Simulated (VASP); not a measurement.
Wanted: the native input for a VASP 6.6.1 run.

```
Task                   : relaxation of cell and atoms
Functional             : PBE
Potentials or basis    : VASP PAW PBE potentials, release 64 (Ca_sv, Be, B_h, C_h)
Cutoff                 : 900 eV
k mesh                 : 7 × 7 × 4
Occupations            : fermi-dirac, width 0.05 eV
Spin                   : no spin polarisation
Further INCAR settings : ALGO = Fast; EDIFF = 1e-07; IBRION = 2; EDIFFG = -0.01; NSW = 60; ISIF = 3
```

The structure of CaBeBC lies in POSCAR:

```
CaBeBC
1.0
    3.3087300000      0.0000000000      0.0000000000
   -1.6543600000      2.8654400000      0.0000000000
    0.0000000000      0.0000000000      5.1304400000
Ca Be B C
1 1 1 1
Direct
    0.3333300000      0.6666700000      0.5285500000
    0.0000000000      0.0000000000      0.9787300000
    0.6666700000      0.3333300000      0.1480200000
    0.6666700000      0.3333300000      0.8683300000
```

The cell was built by a generator and needn't be a form met in nature.

These files were run (other wordings do the same):

INCAR

```
SYSTEM = CaBeBC
ALGO = Fast ; EDIFF = 1E-7
EDIFFG = -0.01 ; ENCUT = 900
GGA = PE ; IBRION = 2
ISIF = 3 ; ISMEAR = -1
LASPH = .TRUE. ; LCHARG = .FALSE.
LREAL = .FALSE. ; LWAVE = .FALSE.
NELM = 100 ; NSW = 60
PREC = Accurate ; SIGMA = 0.05
```

KPOINTS

```
k-points
0
G
  7 7 4
  0 0 0
```

Potentials or basis: VASP PAW PBE potentials, release 64 (Ca_sv, Be, B_h, C_h).

Run with:

```bash
$ cat potpaw_PBE.64/Ca_sv/POTCAR potpaw_PBE.64/Be/POTCAR potpaw_PBE.64/B_h/POTCAR potpaw_PBE.64/C_h/POTCAR > POTCAR
$ mpirun -np 1 vasp_std > vasp.out
```

It gave:

| Item | Value |
| --- | --- |
| Relaxed volume | 12.19 Å³/atom |
| Relaxed cell | a = 3.312 Å, b = 3.312 Å, c = 5.133 Å, α = 90.00°, β = 90.00°, γ = 120.00° |
| Space group after relaxing (to 0.05 Å) | P3m1 (No. 156) |
| Energy gained by relaxing | 0.0 meV/atom |
| Ionic steps | 5 |
| Pressure after relaxing | 0.0 GPa |
| Largest force after relaxing | 0.003 eV/Å |
| Band gap on the k mesh | none (metal or under the smearing width) |

Caveat: the cutoff is under 1.25 times the usual one of these potentials, so pressure, stress and relaxed cells hold a basis-set (Pulay) error.

Run time: 4.8 min on 1 thread of AMD EPYC 9R45 (Zen 5), on a shared host, peak memory 0.28 GiB.
